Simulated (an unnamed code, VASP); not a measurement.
# Rh (Rh wire of staggered 3-rings): VASP beside the unnamed code, part 2 of 2

Wanted: the spread between two codes on one cell, functional and k mesh. Of the first pair: The structure shown is the start of the unnamed-code relaxation below; VASP solves that cell, so the two are compared at the walk's first step.

VASP 6.6.1 and the unnamed code.

So far: The structure; the unnamed code: relaxation, PBE.

### 3. VASP: single point, PBE, start cell, pair 1

Level of this step: PBE, zero-moment start; plane waves and PAW (Rh_pv) (VASP).

The same cell, functional, mesh and smearing now go to VASP, with its own data sets.

Lines of VASP's logs that name or quote its potential files are left out.

Input file INCAR:

```
SYSTEM = Rh
PREC = Accurate
ENCUT = 400
EDIFF = 1E-06
NELM = 200
ISMEAR = -1
SIGMA = 0.05
LREAL = .FALSE.
ALGO = Normal
GGA = PE
NBANDS = 58
ISPIN = 2
MAGMOM = -0 -0 -0 -0 -0 -0
LASPH = .TRUE.
LMAXMIX = 4
LORBIT = 11
LWAVE = .FALSE.
LCHARG = .FALSE.
ISIF = 2
GGA_COMPAT = .FALSE.
KPAR = 2
```

Input file POSCAR:

```
Rh
1.0
    9.8650000000      0.0000000000      0.0000000000
    0.0000000000      9.4540000000      0.0000000000
    0.0000000000      0.0000000000      4.4414790000
Rh
6
Direct
    0.4223172833      0.6403667231      0.0000000000
    0.4223172833      0.3596332769      0.0000000000
    0.6553105423      0.5000000000      0.0000000000
    0.3446528637      0.5000000000      0.5000000000
    0.5776461227      0.6403667231      0.5000000000
    0.5776461227      0.3596332769      0.5000000000
```

Input file KPOINTS:

```
Automatic mesh
0
Gamma
1 1 19
0 0 0
```

Potentials, in the order of the species: Rh_pv (PBE family, release 64).

Run with:

```bash
$ mpirun -np 2 vasp_std
```

Numbers of over 12 decimals in the logs are rounded to 6 here.

Output:

```text
[banner, memory and clock lines left out]
running    2 mpi-ranks, on    1 nodes
 distrk:  each k-point on    1 cores,    2 groups
 distr:  one band on    1 cores,    1 groups

 POSCAR found type information on POSCAR Rh
 POSCAR found :  1 types and       6 ions
 LDA part: xc-table for (Slater+PW92), standard interpolation
 POSCAR, INCAR and KPOINTS ok, starting setup
 FFT: planning ... GRIDC
 FFT: planning ... GRID_SOFT
 FFT: planning ... GRID
 WAVECAR not read
 entering main loop
       N       E                     dE             d eps       ncg     rms          rms(c)
DAV:   1     0.609044044838E+03    0.60904E+03   -0.48923E+04  3144   0.110E+03
DAV:   2    -0.118013784257E+02   -0.62085E+03   -0.60068E+03  2660   0.334E+02
DAV:   3    -0.343995491006E+02   -0.22598E+02   -0.20750E+02  2574   0.587E+01
DAV:   4    -0.348955436358E+02   -0.49599E+00   -0.49261E+00  2514   0.832E+00
DAV:   5    -0.349114404084E+02   -0.15897E-01   -0.15887E-01  2778   0.138E+00    0.142E+01
DAV:   6    -0.323991407467E+02    0.25123E+01   -0.62292E+00  2328   0.126E+01    0.584E+00
DAV:   7    -0.320975553090E+02    0.30159E+00   -0.13882E+00  2346   0.451E+00    0.155E+00
DAV:   8    -0.320968538325E+02    0.70148E-03   -0.18631E-01  2410   0.353E+00    0.195E+00
DAV:   9    -0.320673112175E+02    0.29543E-01   -0.20600E-01  2416   0.341E+00    0.105E+00
DAV:  10    -0.320456295235E+02    0.21682E-01   -0.24806E-02  2358   0.139E+00    0.233E-01
DAV:  11    -0.320462937126E+02   -0.66419E-03   -0.87803E-03  2516   0.419E-01    0.192E-01
DAV:  12    -0.320491258210E+02   -0.28321E-02   -0.30523E-03  2320   0.379E-01    0.107E-01
DAV:  13    -0.320520291094E+02   -0.29033E-02   -0.85134E-04  2356   0.174E-01    0.433E-02
DAV:  14    -0.320534705370E+02   -0.14414E-02   -0.12175E-04  2526   0.428E-02    0.289E-02
DAV:  15    -0.320539182841E+02   -0.44775E-03   -0.25817E-05  2046   0.211E-02    0.151E-02
DAV:  16    -0.320540897955E+02   -0.17151E-03   -0.14625E-05  2096   0.167E-02    0.103E-02
DAV:  17    -0.320541995471E+02   -0.10975E-03   -0.11172E-05  2024   0.164E-02    0.621E-03
DAV:  18    -0.320542161173E+02   -0.16570E-04   -0.36381E-06  1948   0.614E-03    0.634E-03
DAV:  19    -0.320542158256E+02    0.29168E-06   -0.36887E-07  1502   0.271E-03
   1 F= -.32054216E+02 E0= -.31974612E+02  d E =-.159207E+00  mag=     0.0059
```

From OUTCAR (step 3):

```text
ion  position               nearest neighbor table
   1  0.422  0.640  0.000-   2 2.65   3 2.65   4 2.70   4 2.70   5 2.70   5 2.70
   2  0.422  0.360  0.000-   1 2.65   3 2.65   4 2.70   4 2.70   6 2.70   6 2.70
   3  0.655  0.500  0.000-   1 2.65   2 2.65   5 2.70   6 2.70   5 2.70   6 2.70
   4  0.345  0.500  0.500-   5 2.65   6 2.65   1 2.70   2 2.70   1 2.70   2 2.70
   5  0.578  0.640  0.500-   6 2.65   4 2.65   3 2.70   3 2.70   1 2.70   1 2.70
   6  0.578  0.360  0.500-   5 2.65   4 2.65   3 2.70   3 2.70   2 2.70   2 2.70

  LATTYP: Found a simple orthorhombic cell.
 ALAT       =     4.4414790000
 B/A-ratio  =     2.1285702353
 C/A-ratio  =     2.2211069781

 Subroutine GETGRP returns: Found  8 space group operations
 (whereof  4 operations were pure point group operations)

The static configuration has the point symmetry C_2v.
 The point group associated with its full space group is D_2h.

 Found     10 irreducible k-points:

   k-points           NKPTS =     10   k-points in BZ     NKDIM =     10   number of bands    NBANDS=     58

   dimension x,y,z NGX =    64 NGY =   64 NGZ =   30
   dimension x,y,z NGXF=   128 NGYF=  128 NGZF=   60

   ENCUT  =  400.0 eV  29.40 Ry    5.42 a.u.  16.09 15.42  7.24*2*pi/ulx,y,z

   NELECT =      90.0000    total number of electrons

 k-points in reciprocal lattice and weights: Automatic mesh
   0.00000000  0.00000000  0.00000000       0.053
   0.00000000  0.00000000  0.05263158       0.105
   0.00000000  0.00000000  0.10526316       0.105
   0.00000000  0.00000000  0.15789474       0.105
   0.00000000  0.00000000  0.21052632       0.105
   0.00000000  0.00000000  0.26315789       0.105
   0.00000000  0.00000000  0.31578947       0.105
   0.00000000  0.00000000  0.36842105       0.105
   0.00000000  0.00000000  0.42105263       0.105
   0.00000000  0.00000000  0.47368421       0.105

 average (electrostatic) potential at core
       1 -82.7433       2 -82.7433       3 -82.7421       4 -82.7421       5 -82.7433
       6 -82.7433

 E-fermi :  -0.9912

 spin component 1
 k-point     1 :       0.0000    0.0000    0.0000
  band No.  band energies     occupation
    ...
     43      -1.2968      0.99779
     44      -1.2804      0.99694
     45      -1.2790      0.99685
     46      -1.1053      0.90753
     47      -1.1020      0.90184
     48      -0.8106      0.02629
     49      -0.7842      0.01570
     50      -0.6932      0.00258
     51       0.2703      0.00000
     52       1.0954      0.00000
    ...

 k-point     2 :       0.0000    0.0000    0.0526
  band No.  band energies     occupation
    ...
     43      -1.3725      0.99951
     44      -1.2260      0.99096
     45      -1.2255      0.99088
     46      -1.0512      0.76857
     47      -1.0483      0.75819
     48      -0.7862      0.01632
     49      -0.7602      0.00977
     50      -0.6982      0.00284
     51       0.2270      0.00000
     52       1.1137      0.00000
    ...

 k-point     3 :       0.0000    0.0000    0.1053
  band No.  band energies     occupation
    ...
     41      -1.4681      0.99993
     42      -1.4658      0.99992
     43      -1.3182      0.99856
     44      -1.1880      0.98087
     45      -1.1878      0.98079
     46      -0.9307      0.22983
     47      -0.9284      0.22179
     48      -0.7175      0.00418
     49      -0.7129      0.00381
     50      -0.6924      0.00253
    ...

 k-point     4 :       0.0000    0.0000    0.1579
  band No.  band energies     occupation
    ...
     41      -1.5561      0.99999
     42      -1.4692      0.99993
     43      -1.1744      0.97501
     44      -1.1677      0.97157
     45      -1.1675      0.97145
     46      -0.7979      0.02052
     47      -0.7957      0.01967
     48      -0.7369      0.00615
     49      -0.6142      0.00053
     50      -0.5899      0.00033
    ...

 k-point     5 :       0.0000    0.0000    0.2105
  band No.  band energies     occupation
    ...
     41      -1.5677      0.99999
     42      -1.4426      0.99988
     43      -1.1558      0.96416
     44      -1.1553      0.96382
     45      -1.0741      0.84007
     46      -0.7698      0.01180
     47      -0.6808      0.00201
     48      -0.6781      0.00191
     49      -0.4829      0.00004
     50      -0.4593      0.00002
    ...

 k-point     6 :       0.0000    0.0000    0.2632
  band No.  band energies     occupation
    ...
     41      -1.4745      0.99994
     42      -1.4169      0.99980
     43      -1.1430      0.95424
     44      -1.1423      0.95364
     45      -1.0231      0.65472
     46      -0.8103      0.02618
     47      -0.6072      0.00046
     48      -0.5939      0.00035
     49      -0.5900      0.00033
     50      -0.3222      0.00000
    ...

  Total       -8.9836365     -8.9130323     -9.5609429      0.0000000      0.0000000      0.0000000
  in kB      -34.7474111    -34.4743242    -36.9803490      0.0000000      0.0000000      0.0000000
  external PRESSURE =     -35.4006947 kB  Pullay stress =       0.0000000 kB

  energy-cutoff  :      400.00
  volume of cell :      414.23
      direct lattice vectors                 reciprocal lattice vectors
     9.865000000  0.000000000  0.000000000     0.101368474  0.000000000  0.000000000
     0.000000000  9.454000000  0.000000000     0.000000000  0.105775333  0.000000000
     0.000000000  0.000000000  4.441479000     0.000000000  0.000000000  0.225150226

 POSITION                                       TOTAL-FORCE (eV/Angst)
 -----------------------------------------------------------------------------------
      4.16616      6.05403      0.00000         0.883509     -1.541966      0.000000
      4.16616      3.39997      0.00000         0.883509      1.541966     -0.000000
      6.46464      4.72700      0.00000        -1.775744      0.000000     -0.000000
      3.40000      4.72700      2.22074         1.775744      0.000000     -0.000000
      5.69848      6.05403      2.22074        -0.883509     -1.541966      0.000000
      5.69848      3.39997      2.22074        -0.883509      1.541966     -0.000000
 -----------------------------------------------------------------------------------
    total drift:                                0.000013     -0.000000     -0.000000

  FREE ENERGIE OF THE ION-ELECTRON SYSTEM (eV)
  ---------------------------------------------------
  free  energy   TOTEN  =       -32.0542158256 eV

  energy  without entropy=      -31.8950084843  energy(sigma->0) =      -31.97461215

 total charge
# of ion       s       p       d       tot
------------------------------------------
    1        0.329   6.118   7.181  13.627
    2        0.329   6.118   7.181  13.627
    3        0.329   6.118   7.180  13.627
    4        0.329   6.118   7.180  13.627
    5        0.329   6.118   7.181  13.627
    6        0.329   6.118   7.181  13.627
--------------------------------------------------
tot          1.975  36.706  43.082  81.764

 magnetization (x)
# of ion       s       p       d       tot
------------------------------------------
    1       -0.000   0.000   0.003   0.003
    2       -0.000   0.000   0.003   0.003
    3       -0.000   0.000   0.003   0.003
    4       -0.000   0.000   0.003   0.003
    5       -0.000   0.000   0.003   0.003
    6       -0.000   0.000   0.003   0.003
--------------------------------------------------
tot         -0.000   0.000   0.017   0.017

[... 6 further parts left out ...]
```

### 4. Differences

Known differences besides the potentials themselves: the data sets hold 102 valence electrons in the unnamed code (on its default PAW (the set named soft_2) files) and 90 in VASP; the cutoff is 420 eV in the unnamed code and 400 eV in VASP. Total energies have different zeros and are not compared.

Forces (eV/Å; atoms numbered as in POSCAR):

| atom | unnamed code x, y, z | VASP x, y, z |
| --- | --- | --- |
| Rh1 | 0.469, -0.825, 0.000 | 0.884, -1.542, 0.000 |
| Rh2 | 0.469, 0.825, 0.000 | 0.884, 1.542, 0.000 |
| Rh3 | -0.948, 0.000, 0.000 | -1.776, 0.000, 0.000 |
| Rh4 | 0.948, 0.000, 0.000 | 1.776, 0.000, 0.000 |
| Rh5 | -0.469, -0.825, 0.000 | -0.884, -1.542, 0.000 |
| Rh6 | -0.469, 0.825, 0.000 | -0.884, 1.542, 0.000 |

The forces differ by 478 meV/Å r.m.s., which is 46.6 % of the r.m.s. force of 1.026 eV/Å (both taken over all components). Moments aren't recorded for both runs of this pair, so they may hold unlike magnetic states.

### 5. What the set-up changes

Further runs change the set-up of one program: the unnamed code's method, potentials or start, or VASP's data sets, cutoff or form of LDA. The table gives that difference for each run.

| run | r.m.s. force difference (meV/Å) |
| --- | --- |
| as above | 478 |
| VASP with the data sets Rh_sv_GW and a cutoff of 460 eV | 482 |

### 6. The unnamed code: relaxation, PBE

This run makes the geometry at which the two programs are then compared. The cell compared in this pair holds 410.37 Å³, against 414.23 Å³ for the pair before.

The structure compared here is the end of the unnamed-code relaxation.

This is the run of step 2 again, met here at its other cell.

### 7. VASP: single point, PBE, cell relaxed in part, pair 2

The same cell, functional, mesh and smearing now go to VASP, with its own data sets.

INCAR: that of step 3 with these lines changed.

```diff
@@ -2,3 +2,3 @@
 PREC = Accurate
-ENCUT = 400
+ENCUT = 500
 EDIFF = 1E-06
```

Input file POSCAR:

```
Rh
1.0
    9.8650000000      0.0000000000      0.0000000000
    0.0000000000      9.4540000000      0.0000000000
    0.0000000000      0.0000000000      4.4001493138
Rh
6
Direct
    0.4082852744      0.6304737599      0.0000000000
    0.4082852744      0.3695262401      0.0000000000
    0.6280245782      0.5000000000      0.0000000000
    0.3719387532      0.5000000000      0.5000000000
    0.5916780569      0.6304737599      0.5000000000
    0.5916780569      0.3695262401      0.5000000000
```

KPOINTS is that of step 3.

Run with:

```bash
$ mpirun -np 2 vasp_std
```

Output:

```text
[... set-up lines as in an earlier step ...]
 entering main loop
       N       E                     dE             d eps       ncg     rms          rms(c)
DAV:   1     0.715064529824E+03    0.71506E+03   -0.52980E+04  3120   0.131E+03
DAV:   2    -0.104791450431E+02   -0.72554E+03   -0.70139E+03  2616   0.369E+02
DAV:   3    -0.355687372828E+02   -0.25090E+02   -0.23597E+02  2532   0.658E+01
DAV:   4    -0.360650527430E+02   -0.49632E+00   -0.49302E+00  2548   0.873E+00
[...]
DAV:  17    -0.329666794327E+02   -0.61516E-04   -0.12412E-05  2148   0.224E-02    0.336E-03
DAV:  18    -0.329666912360E+02   -0.11803E-04   -0.28329E-06  1880   0.638E-03    0.163E-03
DAV:  19    -0.329666912117E+02    0.24316E-07   -0.35794E-07  1580   0.284E-03
   1 F= -.32966691E+02 E0= -.32934440E+02  d E =-.645019E-01  mag=     0.0000
```

Parts of OUTCAR (step 7):

```text
  Total        0.0271651      0.0757794     -0.0196067      0.0000000      0.0000000      0.0000000
  in kB        0.1060576      0.2958568     -0.0765481      0.0000000      0.0000000      0.0000000
  external PRESSURE =       0.1084554 kB  Pullay stress =       0.0000000 kB

 POSITION                                       TOTAL-FORCE (eV/Angst)
 -----------------------------------------------------------------------------------
      4.02773      5.96050      0.00000        -0.004196      0.016000      0.000000
      4.02773      3.49350      0.00000        -0.004196     -0.016000      0.000000
      6.19546      4.72700      0.00000         0.007547      0.000000      0.000000
      3.66918      4.72700      2.20007        -0.007547      0.000000      0.000000
      5.83690      5.96050      2.20007         0.004196      0.016000      0.000000
      5.83690      3.49350      2.20007         0.004196     -0.016000     -0.000000
 -----------------------------------------------------------------------------------
    total drift:                                0.000001      0.000000      0.000000

  FREE ENERGIE OF THE ION-ELECTRON SYSTEM (eV)
  ---------------------------------------------------
  free  energy   TOTEN  =       -32.9666912117 eV

  energy  without entropy=      -32.9021893399  energy(sigma->0) =      -32.93444028

 magnetization (x)
# of ion       s       p       d       tot
------------------------------------------
    1        0.000  -0.000  -0.000  -0.000
    2        0.000  -0.000  -0.000  -0.000
    3        0.000  -0.000  -0.000  -0.000
    4        0.000  -0.000  -0.000  -0.000
    5        0.000  -0.000  -0.000  -0.000
    6        0.000  -0.000  -0.000  -0.000
--------------------------------------------------
tot          0.000  -0.000  -0.000  -0.000

[... 1 part as in an earlier step ...]

[... 2 further parts left out ...]
[key lines of the parts left out:]
E-fermi :  -0.8890
```

### 8. Comparison

What differs besides the data sets and the points named for the pairs above, as far as they apply: the data sets hold 102 valence electrons in the unnamed code (on its default PAW (the set named soft_2) files) and 90 in VASP; the cutoff is 420 eV in the unnamed code and 500 eV in VASP; the unnamed code's pressure holds a Pulay correction, VASP's none. Total energies have different zeros and are not compared.

Both answers:

```
      quantity  unnamed  VASP  difference
pressure (GPa)    0.00  0.01       -0.01
```

The largest component of a force difference here is 13 meV/Å.

### 9. Outcome

| Quantity | Value |
| --- | --- |
| r.m.s. force difference (single point, PBE, start cell, pair 1) | 47 % of the r.m.s. force |
| difference in pressure (single point, PBE, cell relaxed in part, pair 2) | -0.0066 GPa |
| r.m.s. force difference (single point, PBE, cell relaxed in part, pair 2) | 6.7 meV/Å |

The r.m.s. force difference is 47 % of the r.m.s. force (single point, PBE, start cell, pair 1), beyond the 3 % picked in this series as the mark of a large difference. The data sets hold unlike numbers of valence electrons (102 in the unnamed code and 90 in VASP), so part of the differences may come from the potentials. For single point, PBE, start cell, pair 1, no further run moves any of the tabulated differences by more than a quarter of its size. How closely two codes agree says nothing of how well the functional describes the real material.

[Lines on the potential files, build, host, timing and source positions are cut from VASP's logs without a mark.]

[Logs are printed without paths, hosts, clocks, repeated set-up lines and the standing remarks that a program may print on its own settings, such as how far it seeks lower states.]

[Hosts, paths, dates, database ids (printed as entryN), source tags and the programs' standing remarks are cut or masked in the printed files.]

[VASP runs that did not converge can be left out without a line of their own.]
